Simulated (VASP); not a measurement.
Level of theory: PBEsol GGA, VASP's PBE PAW potentials (set 64) (plane waves; VASP).

VASP input:

**INCAR**
```
# general
SYSTEM  = W2C
PREC    = Accurate
ENCUT   = 280
LREAL   = .FALSE.
LASPH   = .TRUE.

# electronic loop
EDIFF   = 1E-6
NELM    = 100
ALGO    = Normal
LMAXMIX = 6

# smearing
ISMEAR  = 0
SIGMA   = 0.2

# functional
GGA     = PS

# ions
ISIF    = 2

# output
LWAVE   = .FALSE.
LCHARG  = .FALSE.
```

POSCAR:
```
W2C
1
    3.1256760000     0.0000000000     0.0000000000
   -1.5628380000     2.7069150000     0.0000000000
    0.0000000000     0.0000000000    16.5413520000
C W
1 2
Direct
  0.0000000000   0.0000000000   0.5000000000
  0.3333330000   0.6666670000   0.5768180000
  0.6666670000   0.3333330000   0.4231820000
```

KPOINTS:
```
Regular mesh
0
gamma
4 4 1
0 0 0
```

POTCAR, in this order: C W_sv (PBE.64 set). Program: vasp_std.

What VASP printed:

File OSZICAR:
```
       N       E                     dE             d eps       ncg     rms          rms(c)
DAV:   1     0.196631352743E+03    0.19663E+03   -0.15902E+04   216   0.936E+02
DAV:   2    -0.265080789516E+02   -0.22314E+03   -0.21818E+03   212   0.318E+02
DAV:   3    -0.365253423553E+02   -0.10017E+02   -0.95948E+01   192   0.663E+01
DAV:   4    -0.369367784568E+02   -0.41144E+00   -0.40178E+00   220   0.121E+01
DAV:   5    -0.369599124398E+02   -0.23134E-01   -0.23071E-01   224   0.245E+00    0.275E+01
DAV:   6    -0.332627187928E+02    0.36972E+01   -0.22703E+01   204   0.296E+01    0.764E+00
DAV:   7    -0.330689984729E+02    0.19372E+00   -0.11054E+00   180   0.678E+00    0.292E+00
DAV:   8    -0.330395932836E+02    0.29405E-01   -0.92152E-02   192   0.199E+00    0.531E-01
DAV:   9    -0.330369530374E+02    0.26402E-02   -0.19198E-02   168   0.818E-01    0.179E-01
DAV:  10    -0.330367921903E+02    0.16085E-03   -0.38604E-03   216   0.536E-01    0.431E-02
DAV:  11    -0.330367533039E+02    0.38886E-04   -0.29067E-04   224   0.140E-01    0.259E-02
DAV:  12    -0.330366691722E+02    0.84132E-04   -0.10464E-04   192   0.602E-02    0.111E-02
DAV:  13    -0.330366506223E+02    0.18550E-04   -0.21159E-05   180   0.287E-02    0.880E-03
DAV:  14    -0.330366487334E+02    0.18889E-05   -0.24433E-05   172   0.286E-02    0.469E-03
DAV:  15    -0.330366885724E+02   -0.39839E-04   -0.10374E-05   168   0.205E-02    0.597E-03
DAV:  16    -0.330367174656E+02   -0.28893E-04   -0.19275E-06   144   0.927E-03    0.194E-03
DAV:  17    -0.330367419999E+02   -0.24534E-04   -0.27077E-06   144   0.100E-02    0.340E-03
DAV:  18    -0.330367482549E+02   -0.62550E-05   -0.93141E-07   104   0.627E-03    0.735E-04
DAV:  19    -0.330367504434E+02   -0.21885E-05   -0.22612E-07    92   0.262E-03    0.415E-04
DAV:  20    -0.330367513173E+02   -0.87394E-06   -0.65435E-08    92   0.126E-03
   1 F= -.33036751E+02 E0= -.33006518E+02  d E =-.604663E-01
```

**OUTCAR**
```
------------------------ aborting loop because EDIFF is reached ----------------------------------------
  FORCE on cell =-STRESS in cart. coord.  units (eV):
  Direction    XX          YY          ZZ          XY          YZ          ZX
  --------------------------------------------------------------------------------------
  Total      -14.5805725    -14.5805744     -7.8387585      0.0000000      0.0000000     -0.0000000
  in kB     -166.9150814   -166.9151036    -89.7363270      0.0000000      0.0000000     -0.0000000
  external PRESSURE =    -141.1888373 kB  Pullay stress =       0.0000000 kB
  volume of cell :      139.96
      direct lattice vectors                 reciprocal lattice vectors
     3.125676000  0.000000000  0.000000000     0.319930793  0.184712117  0.000000000
    -1.562838000  2.706915000  0.000000000     0.000000000  0.369424234  0.000000000
     0.000000000  0.000000000 16.541352000     0.000000000  0.000000000  0.060454551
  FREE ENERGIE OF THE ION-ELECTRON SYSTEM (eV)
  ---------------------------------------------------
  free  energy   TOTEN  =       -33.0367513173 eV

  energy  without entropy=      -32.9762850376  energy(sigma->0) =      -33.00651818
```
(Selected blocks of OUTCAR.)

At this cut-off the stress carries a Pulay error, which pulls relaxed volumes low. The cell holds a wide vacuum, so values per volume refer to the whole cell.

The cell is a sheet with vacuum, built from a generated structure.
